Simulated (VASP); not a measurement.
```
CELL_PARAMETERS angstrom
      1.73910    -3.01221     0.00000
      1.73910     3.01221     0.00000
      0.00000     0.00000     5.81400
ATOMIC_POSITIONS crystal
  Ti 0.00000 0.00000 0.00000
  S  0.33333 0.66667 0.25000
  S  0.66667 0.33333 0.75000
```

Calculation: PBE GGA + U (Dudarev), VASP's PBE PAW potentials (set 64) (plane waves; VASP 6.6.1). Run with 400 eV cut-off, 9×9×5 Γ-centred mesh, first-order Methfessel-Paxton smearing of 0.10 eV, potentials Ti_sv S, U − J: Ti 8.00 eV.

Q: Give the stress tensor in GPa (positive for a compressed cell).

A: 
```
2.03  0.00  0.00
0.00  2.03  0.00
0.00  0.00  0.19
```
The pressure is its mean diagonal, 1.42 GPa.

The compound is TiS2 in the 1T layered structure. The cell was not relaxed at this level. The run is one of a series of settings (LDAU = .TRUE., LDAUJ = 0 0, LDAUL = 2 -1, LDAUTYPE = 2, LDAUU = 8.0 0 against the base run), some of them coarse on purpose.
